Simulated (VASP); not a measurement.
Given:

```xyz
3
Lattice="1.6948 -2.9355 0.0000 1.6948 2.9355 0.0000 0.0000 0.0000 6.0427" Properties=species:S:1:pos:R:3 pbc="T T T"
Ti     0.0000     0.0000     0.0000
S      1.6948     0.9785     1.3898
S      1.6948    -0.9785     4.6529
```

Level of theory: MS2 meta-GGA, VASP's PBE PAW potentials (set 64) (plane waves; VASP 6.6.1). Settings: 520 eV cut-off, 8×8×4 Γ-centred mesh, Gaussian smearing of 0.050 eV, potentials Ti_sv S.

Task: The ions and cell shape at fixed volume are relaxed. Give the cell that the relaxation ends in.

Result: 
```xyz
3
Lattice="1.7071 -2.9568 0.0000 1.7071 2.9568 0.0000 0.0000 0.0000 5.9556" Properties=species:S:1:pos:R:3 pbc="T T T"
Ti     0.0000     0.0000     0.0000
S      1.7071     0.9856     1.4072
S      1.7071    -0.9856     4.5484
```
Space group P-3m1 (164), at a tolerance of 0.03 Å.

Task: How much energy does the relaxation gain?

Result: The energy (σ→0) changes by -5.0 meV/atom, in 8 ionic steps.

| step | E(σ→0) (eV) | max force (eV/Å) | pressure (GPa) | volume (Å³) |
|---|---|---|---|---|
| 1 | -34.2635 | 0.395 | 3.09 | 60.12 |
| 2 | -34.2736 | 0.127 | 1.81 | 60.12 |
| 3 | -34.2748 | 0.003 | 1.21 | 60.12 |
| 4 | -34.2774 | 0.009 | 0.90 | 60.12 |
| 5 | -34.2784 | 0.015 | 0.55 | 60.12 |
| 6 | -34.2784 | 0.015 | 0.53 | 60.12 |
| 7 | -34.2784 | 0.015 | 0.52 | 60.12 |
| 8 | -34.2784 | 0.002 | 0.43 | 60.12 |

The compound is TiS2 in the 1T layered structure. This cell is one point of a volume scan, at 0.97 of the reference volume. Symmetry was kept, so distortions that lower it aren't found.
